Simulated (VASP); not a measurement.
All values below come from PBEsol GGA, VASP's PBE PAW potentials (set 64) (plane waves; VASP 6.6.1).

VASP input:

### INCAR
```
! general
SYSTEM  = TiAs
PREC    = Accurate
ENCUT   = 400
LREAL   = .FALSE.
LASPH   = .TRUE.

! electronic loop
EDIFF   = 1E-6
NELM    = 100
ALGO    = Normal
LMAXMIX = 4

! smearing
ISMEAR  = 1
SIGMA   = 0.1

! functional
GGA     = PS

! ions
IBRION  = 2
NSW     = 60
ISIF    = 3
EDIFFG  = -0.01

! output
LWAVE   = .FALSE.
LCHARG  = .FALSE.
```

POSCAR:
```
TiAs
1
    3.1530953277     0.0000000000    -0.0000000000
    0.0000000000     3.1530953277    -0.0000000000
    0.0000000000     0.0000000000     3.1530953277
Ti As
1 1
Direct
  0.0000000000   0.0000000000   0.0000000000
  0.5000000000   0.5000000000   0.5000000000
```

### KPOINTS
```
K-points
0
G
 10 10 10
```

POTCAR, in this order: Ti_sv As (PBE.64 set). Program: vasp_std.

Question: Predict the energy per atom (σ→0) and band gap (on the k-mesh).

Answer: 
The energy per atom (σ→0) is -7.374 eV/atom and the band gap (on the k-mesh) is none (metal, semimetal or under 0.01 eV).

OSZICAR:
```
...
       N       E                     dE             d eps       ncg     rms          rms(c)
DAV:   1    -0.147487082685E+02   -0.25783E-03   -0.51843E-03  1436   0.107E+00    0.137E-01
DAV:   2    -0.147485136433E+02    0.19463E-03   -0.17476E-03  1716   0.526E-01    0.377E-02
DAV:   3    -0.147484668493E+02    0.46794E-04   -0.23925E-04  1716   0.151E-01    0.158E-02
DAV:   4    -0.147484650519E+02    0.17974E-05   -0.45881E-05  1496   0.627E-02    0.776E-03
DAV:   5    -0.147484675066E+02   -0.24547E-05   -0.56881E-06  1908   0.173E-02    0.317E-03
DAV:   6    -0.147484677872E+02   -0.28058E-06   -0.24861E-06  1332   0.810E-03
   3 F= -.14748468E+02 E0= -.14748280E+02  d E =-.135857E-04
```

The structure was generated: TiAs was put into the CsCl type type (Pm-3m), which need not be its known phase. This run relaxes it. Symmetry was kept, so distortions that lower it aren't found. The start is the result of an earlier pass. The electron count is odd and the run is not spin-polarised, which forces a metal.
